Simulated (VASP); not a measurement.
Given:

```cif
data_CSi
_chemical_formula_sum 'Si1 C1'
_space_group_name_H-M_alt 'P 1'
_space_group_IT_number 1
_cell_length_a 3.08299
_cell_length_b 3.08299
_cell_length_c 3.08299
_cell_angle_alpha 60.000
_cell_angle_beta 60.000
_cell_angle_gamma 60.000
loop_
_space_group_symop_operation_xyz
  'x, y, z'
loop_
_atom_site_label
_atom_site_type_symbol
_atom_site_fract_x
_atom_site_fract_y
_atom_site_fract_z
_atom_site_occupancy
Si1 Si 0.00000 0.00000 0.00000 1
C1 C 0.25000 0.25000 0.25000 1
```

Computed with PBEsol GGA, VASP's PBE PAW potentials (set 64) (plane waves; VASP). Numerical set-up: 600 eV cut-off, 10×10×10 Γ-centred mesh, Gaussian smearing of 0.050 eV, potentials Si C.

Each relaxation starts from this cell; other phases were not tried.

The cell is relaxed at 5 GPa. What happens?

The volume per atom goes from 10.36 to 10.13 Å³ (-2.3 %), and the cell becomes a = 4.327 Å, b = 4.327 Å, c = 4.327 Å, α = 90.00°, β = 90.00°, γ = 90.00°, space group F-43m. The gap on the mesh goes from 1.24 to 1.21 eV.

The cell is relaxed at 30 GPa. What happens?

The volume per atom goes from 10.36 to 9.27 Å³ (-10.5 %), and the cell becomes a = b = c = 4.2014 Å, α = β = γ = 90.00°, space group F-43m. The gap on the mesh goes from 1.24 to 1.13 eV.

Failed runs are left out, and for metals the shear rows, which the mesh's noise covers.

The compound is SiC in the zinc blende structure. The cell was not relaxed at this level.
